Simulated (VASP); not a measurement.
Input:

```
CELL_PARAMETERS angstrom
      0.00000     3.23584     3.23584
      3.23584     0.00000     3.23584
      3.23584     3.23584     0.00000
ATOMIC_POSITIONS crystal
  Mg 0.25000 0.25000 0.25000
  Mg 0.75000 0.75000 0.75000
  Ge 0.00000 0.00000 0.00000
```

These are PW91 GGA, VASP's PBE PAW potentials (set 64) (plane waves; VASP 6.6.1) values and carry that method's errors. Settings: 520 eV cut-off, 6×6×6 Γ-centred mesh, Gaussian smearing of 0.050 eV, potentials Mg Ge_d.

**Question.** Give the stress tensor in GPa (positive for a compressed cell).

**Answer.** 
```
-1.41   0.00   0.00
 0.00  -1.41   0.00
 0.00   0.00  -1.41
```
The pressure is its mean diagonal, -1.41 GPa.

The compound is Mg2Ge in the antifluorite structure. This cell is one point of a volume scan, at 1.03 of the reference volume.
